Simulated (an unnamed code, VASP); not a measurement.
# Cross-check of SiGe (ordered alloy, x = 0.5, built in the cubic cell of 8 atoms (invented)) between VASP and the unnamed code, part 2 of 2

One calculation is typed for both programs; each brings its own data sets. How far apart do they land? The cell is generated by rule, not measured, and may not be a known phase. The cell is taken from a series of runs on this material, whose earlier steps may have relaxed, scaled, displaced or heated it; both programs get it as it stands.

VASP 6.6.1 and the unnamed code.

So far: Starting point; VASP: relaxation of cell and atoms, r2SCAN, pair 1; the unnamed code: relaxation of cell and atoms, r2SCAN, pair 1.

### 4. Comparison

Known differences besides the potentials themselves: VASP keeps PBE cores, the unnamed code makes them for the functional; fixed occupations in the unnamed code, narrow Gaussian smearing in VASP; the cutoff is 500 eV in the unnamed code and 550 eV in VASP; the unnamed code adds a Pulay correction to the stress that steers its cell, VASP none. Total energies have different zeros and are not compared.

Both answers:

| quantity | unnamed code | VASP | difference |
| --- | --- | --- | --- |
| volume (Å³) | 85.39 | 85.41 | -0.03 % |
| edge a after relaxation, in the typed setting (Å) | 3.925 | 3.925 | -0.01 % |
| edge b after relaxation, in the typed setting (Å) | 3.930 | 3.930 | -0.01 % |
| edge c after relaxation, in the typed setting (Å) | 5.536 | 5.537 | -0.02 % |

### 5. VASP: relaxation of cell and atoms, r2SCAN, pair 2

The relaxed volume is the usual yardstick between codes: in a stiff, nearly cubic crystal its relative difference is about their pressure difference at one cell divided by the bulk modulus.

File INCAR:

```
SYSTEM = SiGe
PREC = Accurate
ENCUT = 550
EDIFF = 1E-07
NELM = 120
ISMEAR = 0
SIGMA = 0.02
LREAL = .FALSE.
ALGO = Normal
METAGGA = R2SCAN
LASPH = .TRUE.
NBANDS = 24
LORBIT = 11
LWAVE = .FALSE.
LCHARG = .FALSE.
ISIF = 3
IBRION = 2
NSW = 80
EDIFFG = -0.005
GGA_COMPAT = .FALSE.
NELMIN = 4
EFERMI = MIDGAP
LMIXTAU = .TRUE.
KPAR = 2
```

File POSCAR:

```
SiGe
1.0
    3.9205540000      0.0000000000      0.0000000000
    0.0000000000      3.9205540000      0.0000000000
    0.0000000000      0.0000000000      5.5445000000
Ge Si
2 2
Direct
    0.7500001275      0.0000000000      0.6250000902
    0.2500001275      0.0000000000      0.3750000902
    0.2500001275      0.5000000000      0.1250000902
    0.7500001275      0.5000000000      0.8750000902
```

File KPOINTS:

```
Automatic mesh
0
Gamma
6 6 4
0 0 0
```

Potentials, in the order of the species: Ge_d and Si (PBE family, release 64).

Started as:

```
$ mpirun -np 2 vasp_std
```

Numbers of over 12 decimals in the logs are rounded to 6 here.

The program printed:

```text
[banner, memory and clock lines left out]
running    2 mpi-ranks, on    1 nodes
[...]
[... a notice as in an earlier step ...]

 LDA part: xc-table for (None), standard interpolation
 POSCAR, INCAR and KPOINTS ok, starting setup
[...]
entering main loop
       N       E                     dE             d eps       ncg     rms          rms(c)
DAV:   1     0.241124516390E+03    0.24112E+03   -0.19332E+04  2664   0.339E+03
DAV:   2    -0.746369955874E+01   -0.24859E+03   -0.24172E+03  2384   0.706E+02
DAV:   3    -0.474228927245E+02   -0.39959E+02   -0.39755E+02  2864   0.164E+02
DAV:   4    -0.490133480275E+02   -0.15905E+01   -0.15899E+01  2624   0.382E+01
[...]
DAV:  20    -0.452003326753E+02   -0.12986E-04   -0.97199E-06  2432   0.274E-02    0.305E-03
DAV:  21    -0.452003333783E+02   -0.70299E-06   -0.10028E-06  2248   0.815E-03    0.259E-03
DAV:  22    -0.452003333337E+02    0.44597E-07   -0.81819E-08  1832   0.242E-03
   1 F= -.45200333E+02 E0= -.45200333E+02  d E =-.452003E+02
[... from here on, the cycles between the ionic steps are left out ...]
   2 F= -.45229505E+02 E0= -.45229505E+02  d E =-.291720E-01
   3 F= -.45230380E+02 E0= -.45230380E+02  d E =-.300468E-01
   4 F= -.45230628E+02 E0= -.45230628E+02  d E =-.248314E-03
   5 F= -.45230939E+02 E0= -.45230939E+02  d E =-.558551E-03
   6 F= -.45230938E+02 E0= -.45230938E+02  d E =-.558244E-03
   7 F= -.45230964E+02 E0= -.45230964E+02  d E =-.258723E-04
   8 F= -.45230965E+02 E0= -.45230965E+02  d E =-.263041E-04
   9 F= -.45230969E+02 E0= -.45230969E+02  d E =-.408221E-05
 trial-energy change:   -0.000004  1 .order   -0.000006   -0.000014    0.000002
 step:   0.6939(harm=  0.8324)  dis= 0.00018  next Energy=   -45.230969 (dE=-0.444E-05)
 reached required accuracy - stopping structural energy minimisation
```

OUTCAR, selected parts (step 5):

```text
  Total        0.0010129     -0.0043844     -0.0012024      0.0000000      0.0000000      0.0000000
  in kB        0.0190002     -0.0822426     -0.0225538      0.0000000      0.0000000      0.0000000
  external PRESSURE =      -0.0285987 kB  Pullay stress =       0.0000000 kB

 POSITION                                       TOTAL-FORCE (eV/Angst)
 -----------------------------------------------------------------------------------
      2.94352      3.93043      3.49261        -0.000000      0.000000      0.000741
      0.98117      3.93043      2.04448         0.000000     -0.000000     -0.000741
      0.98117      1.96521      0.66358         0.000000     -0.000000     -0.001124
      2.94352      1.96521      4.87350        -0.000000      0.000000      0.001124
 -----------------------------------------------------------------------------------
    total drift:                               -0.000038      0.000000     -0.000479

  FREE ENERGIE OF THE ION-ELECTRON SYSTEM (eV)
  ---------------------------------------------------
  free  energy   TOTEN  =       -45.2309687460 eV

  energy  without entropy=      -45.2309687460  energy(sigma->0) =      -45.23096875

[... 2 parts as in an earlier step ...]

[... 2 further parts left out ...]
[key lines of the parts left out:]
E-fermi :   5.5697
```

### 6. The unnamed code: relaxation of cell and atoms, r2SCAN, pair 2

The same cell, functional, mesh and smearing now go to the unnamed code, which takes its cutoff from its data sets.

The cell is taken from a series of runs on this material, whose earlier steps may have relaxed, scaled, displaced or heated it; both programs get it as it stands.

File input.yaml:

```yaml
crystal:
  lattice:
    - [3.920554, 0.0, 0.0]
    - [0.0, 3.920554, 0.0]
    - [0.0, 0.0, 5.5445]
  atoms:
    - { symbol: Ge, position: [0.75, 0.0, 0.625] }
    - { symbol: Si, position: [0.25, 0.5, 0.125] }
    - { symbol: Ge, position: [0.25, 0.0, 0.375] }
    - { symbol: Si, position: [0.75, 0.5, 0.875] }
kpoints:
  mp_grid: { grid: [6, 6, 4] }
hamiltonian:
  xc: r2scan
  pseudopotentials: { kind: paw, paw: { folder: soft_1 } }
scf:
  occupations: { method: gaussian, width: 0.02 }
output:
  forces: true
  stress: true
  eigenvalues: true
  write_density: true
  write_potential: true
  elf: true
  volumetric_format: npy
relax:
  adjacent_minimum: "off"
  f_tol: 0.005
  max_steps: 80
  cell: { stress_tol: 0.05 }
```

Started as:

```
$ dft run input.yaml --threads 4 --pin off --max-ram 9216MiB --backend cpu --events-out ev --progress --plain --runs-dir out
```

The program printed:

```text
[...]
Crystal: 4 atoms, lattice volume = 85.223 Å³
Basis set: ecut = 500 eV, 2173 PW (Γ), exchange–correlation on 120×120×180 points (64 copies of the dense FFT grid, shifted against one another)
Bands: 22, of which v1, the nominal top of the filled ones, is band 18 counted from 1 (17 counted from 0)
Symmetry: 8 space group operations
[...]
k-points: 48 of 144
[...]
--- Relaxed structure (4 steps of the walk, 4 accepted, 1 SCFs on fresh bases) ---
[...]
cell:  # Å, volume = 85.3938 Å³
    - [3.925465, 0.0, 0.0]
    - [0.0, 3.929199, 0.0]
    - [0.0, 0.0, 5.536446]
  atoms:
    - { symbol: Ge, position: [0.750000, 0.0, 0.630526] }
    - { symbol: Si, position: [0.25, 0.500000, 0.120016] }
    - { symbol: Ge, position: [0.25, 0.0, 0.369474] }
    - { symbol: Si, position: [0.750000, 0.500000, 0.879984] }
[key lines of the parts left out:]
SCF converged after 5 iterations
Free energy (F): -9883.904201 eV
Fermi energy:    7.642459 eV
P = ⅓ Tr σ = -0.0022 GPa (-0.022 kbar)
```

The job ended after 38 s (4 threads of Intel Xeon at 2.50GHz (Skylake/Cascade Lake), shared host; peak memory 0.65 GiB).

### 7. Side by side

Compared:

| quantity | unnamed code | VASP | difference |
| --- | --- | --- | --- |
| volume (Å³) | 85.39 | 85.41 | -0.02 % |
| edge a after relaxation, in the typed setting (Å) | 3.925 | 3.925 | +0.02 % |
| edge b after relaxation, in the typed setting (Å) | 3.929 | 3.930 | -0.03 % |
| edge c after relaxation, in the typed setting (Å) | 5.536 | 5.537 | -0.01 % |

### 8. Results

| Item | Value |
| --- | --- |
| difference in volume (relaxation of cell and atoms, r2SCAN, pair 1) | -0.026 % |
| difference in edge b after relaxation, in the typed setting (relaxation of cell and atoms, r2SCAN, pair 2) | -0.031 % |

The difference in edge b after relaxation, in the typed setting is -0.031 % (relaxation of cell and atoms, r2SCAN, pair 2), within the 1.2 % picked in this series as the mark of a large difference, as far as the stopping tolerances let one tell. Such differences can come from data sets, numerical settings and the points named under the comparisons, not from the functional's error against experiment.

[Lines on the potential files, build, host, timing and source positions are cut from VASP's logs without a mark.]

[Logs are printed without paths, hosts, clocks, repeated set-up lines and the standing remarks that a program may print on its own settings, such as how far it seeks lower states.]

[Hosts, paths, dates, database ids (printed as entryN), source tags and the programs' standing remarks are cut or masked in the printed files.]

[VASP runs that did not converge can be left out without a line of their own.]
